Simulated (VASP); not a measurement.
Output of a VASP run:

### OUTCAR
```
 ion  position               nearest neighbor table
   1  0.000  0.000  0.000-   2 3.32   2 3.32   2 3.32   2 3.32   2 3.32   2 3.32
   2  0.500  0.500  0.500-   1 3.32   1 3.32   1 3.32   1 3.32   1 3.32   1 3.32
  LATTYP: Found a face centered cubic cell.
 ALAT       =     6.6322857166
 Subroutine PRICEL returns:
 Original cell was already a primitive cell.
 Subroutine GETGRP returns: Found 48 space group operations
The static configuration has the point symmetry O_h .
The dynamic configuration has the point symmetry O_h .
 Subroutine INISYM returns: Found 48 space group operations
 Subroutine IBZKPT returns following result:
 Found     29 irreducible k-points:

 Following reciprocal coordinates:
            Coordinates               Weight
  0.000000  0.000000  0.000000      1.000000
  0.125000  0.000000  0.000000      8.000000
  0.250000  0.000000  0.000000      8.000000
  0.375000  0.000000  0.000000      8.000000
  0.500000  0.000000  0.000000      4.000000
  0.125000  0.125000  0.000000      6.000000
  0.250000  0.125000  0.000000     24.000000
  0.375000  0.125000  0.000000     24.000000
  0.500000  0.125000  0.000000     24.000000
 -0.375000  0.125000  0.000000     24.000000
 -0.250000  0.125000  0.000000     24.000000
 -0.125000  0.125000  0.000000     12.000000
  0.250000  0.250000  0.000000      6.000000
  0.375000  0.250000  0.000000     24.000000
  0.500000  0.250000  0.000000     24.000000
 -0.375000  0.250000  0.000000     24.000000
 -0.250000  0.250000  0.000000     12.000000
  0.375000  0.375000  0.000000      6.000000
  0.500000  0.375000  0.000000     24.000000
 -0.375000  0.375000  0.000000     12.000000
  0.500000  0.500000  0.000000      3.000000
  0.375000  0.250000  0.125000     24.000000
  0.500000  0.250000  0.125000     48.000000
 -0.375000  0.250000  0.125000     24.000000
  0.500000  0.375000  0.125000     24.000000
 -0.375000  0.375000  0.125000     48.000000
 -0.250000  0.375000  0.125000     24.000000
 -0.375000  0.500000  0.125000     12.000000
 -0.250000  0.500000  0.250000      6.000000
   k-points           NKPTS =     29   k-points in BZ     NKDIM =     29   number of bands    NBANDS=     12
   number of dos      NEDOS =    601   number of ions     NIONS =      2
   total plane-waves  NPLWV =  46656
   dimension x,y,z NGX =    36 NGY =   36 NGZ =   36
   dimension x,y,z NGXF=    72 NGYF=   72 NGZF=   72
   ions per type =               1   1
   PREC   = accura    normal or accurate (medium, high low for compatibility)
   ISTART =      0    job   : 0-new  1-cont  2-samecut
   ICHARG =      2    charge: 1-file 2-atom 10-const
   ISPIN  =      1    spin polarized calculation?
   LNONCOLLINEAR =      F non collinear calculations
   LSORBIT =      F    spin-orbit coupling
   INIWAV =      1    electr: 0-lowe 1-rand  2-diag
   ENCUT  =  520.0 eV  38.22 Ry    6.18 a.u.   8.72  8.72  8.72*2*pi/ulx,y,z
   NELM   =    100;   NELMIN=  2; NELMDL= -5     # of ELM steps
   EDIFF  = 0.1E-06   stopping-criterion for ELM
   LREAL  =      F    real-space projection
   NLSPLINE    = F    spline interpolate recip. space projectors
   LMAXMIX     =    4 max onsite mixed and CHGCAR
   VOSKOWN=      0    Vosko Wilk Nusair interpolation
   EDIFFG = 0.1E-05   stopping-criterion for IOM
   NSW    =      0    number of steps for IOM
   NBLOCK =      1;   KBLOCK =      1    inner block; outer block
   IBRION =     -1    ionic relax: 0-MD 1-quasi-New 2-CG
   NFREE  =      0    steps in history (QN), initial steepest desc. (CG)
   ISIF   =      2    stress and relaxation
   ISYM   =      2    0-nonsym 1-usesym 2-fastsym
   TEIN   =    0.0    initial temperature
   TEBEG  =    0.0;   TEEND  =   0.0 temperature during run
   SMASS  =  -3.00    Nose mass-parameter (am)
   PSTRESS=    0.0 pullay stress
   NELECT =      16.0000    total number of electrons
   EFERMI =   0.00;   METHOD = LEGACY
   ISMEAR =    -5;   SIGMA  =   0.20  broadening in eV -4-tet -1-fermi 0-gaus
   IALGO  =     38    algorithm
...
```

### OSZICAR
```
       N       E                     dE             d eps       ncg     rms          rms(c)
DAV:   1     0.776287727608E+02    0.77629E+02   -0.70374E+03   696   0.116E+03
DAV:   2     0.451777854569E+00   -0.77177E+02   -0.71921E+02   816   0.207E+02
DAV:   3    -0.427149127707E+01   -0.47233E+01   -0.46920E+01  1036   0.460E+01
DAV:   4    -0.448147112583E+01   -0.20998E+00   -0.20972E+00  1044   0.881E+00
DAV:   5    -0.448543015585E+01   -0.39590E-02   -0.39588E-02   968   0.116E+00    0.162E+01
DAV:   6    -0.438568496467E+01    0.99745E-01   -0.19927E-01   864   0.261E+00    0.963E+00
DAV:   7    -0.439168811391E+01   -0.60031E-02   -0.21843E-01   976   0.316E+00    0.880E-01
DAV:   8    -0.439144008340E+01    0.24803E-03   -0.25872E-02   844   0.843E-01    0.281E-01
DAV:   9    -0.439174883795E+01   -0.30875E-03   -0.90407E-04   940   0.236E-01    0.873E-02
DAV:  10    -0.439194771524E+01   -0.19888E-03   -0.16020E-04   808   0.961E-02    0.241E-02
DAV:  11    -0.439197159430E+01   -0.23879E-04   -0.27117E-05   924   0.385E-02    0.192E-02
DAV:  12    -0.439197216644E+01   -0.57214E-06   -0.21027E-06   916   0.852E-03    0.229E-03
DAV:  13    -0.439197223152E+01   -0.65079E-07   -0.11561E-07   764   0.243E-03
   1 F= -.43919722E+01 E0= -.43919722E+01  d E =0.000000E+00
```

File OUTCAR:
```
------------------------ aborting loop because EDIFF is reached ----------------------------------------
  FORCE on cell =-STRESS in cart. coord.  units (eV):
  Direction    XX          YY          ZZ          XY          YZ          ZX
  --------------------------------------------------------------------------------------
  Total       -0.0044030     -0.0044030     -0.0044030      0.0000000      0.0000000      0.0000000
  in kB       -0.0967231     -0.0967231     -0.0967231      0.0000000      0.0000000      0.0000000
  external PRESSURE =      -0.0967231 kB  Pullay stress =       0.0000000 kB
  volume of cell :       72.93
      direct lattice vectors                 reciprocal lattice vectors
     0.000000000  3.316142858  3.316142858    -0.150777581  0.150777581  0.150777581
     3.316142858  0.000000000  3.316142858     0.150777581 -0.150777581  0.150777581
     3.316142858  3.316142858  0.000000000     0.150777581  0.150777581 -0.150777581
 POSITION                                       TOTAL-FORCE (eV/Angst)
 -----------------------------------------------------------------------------------
      0.00000      0.00000      0.00000         0.000000      0.000000      0.000000
      3.31614      3.31614      3.31614        -0.000000     -0.000000     -0.000000
 -----------------------------------------------------------------------------------
    total drift:                                0.000000      0.000000      0.000000
  FREE ENERGIE OF THE ION-ELECTRON SYSTEM (eV)
  ---------------------------------------------------
  free  energy   TOTEN  =        -4.3919722315 eV

  energy  without entropy=       -4.3919722315  energy(sigma->0) =       -4.39197223

 total charge

# of ion       s       p       d       tot
------------------------------------------
    1        2.008   5.749   0.194   7.951
    2        1.336   2.149   0.004   3.489
--------------------------------------------------
tot          3.345   7.898   0.198  11.441
```
(Selected blocks of OUTCAR.)

POSCAR:
```
SrTe
1
   -0.0000000000     3.3161428583     3.3161428583
    3.3161428583    -0.0000000000     3.3161428583
    3.3161428583     3.3161428583     0.0000000000
Sr Te
1 1
Direct
  0.0000000000   0.0000000000   0.0000000000
  0.5000000000   0.5000000000   0.5000000000
```

Question: Write an INCAR and KPOINTS that could have produced this output.

Answer: This is not unique; one that fits is the input of the run itself, vdW-DF-cx, plane waves, VASP's PBE PAW potentials (set 64).

**KPOINTS**
```
Regular mesh
0
gamma
  8 8 8
0 0 0
```

### INCAR
```
SYSTEM = SrTe
PREC = Accurate; ENCUT = 520; LREAL = .False.
LASPH = .True.
EDIFF = 1E-7; NELM = 100; ALGO = Normal
LMAXMIX = 4
ISMEAR = -5
GGA = CX; LUSE_VDW = .True.; AGGAC = 0.0
ISIF = 2
LWAVE = .False.; LCHARG = .True.; LORBIT = 11
NEDOS = 601
```

POTCAR, in this order: Sr_sv Te (PBE.64 set). Program: vasp_std.

The compound is SrTe in the rock salt structure. It was relaxed first.
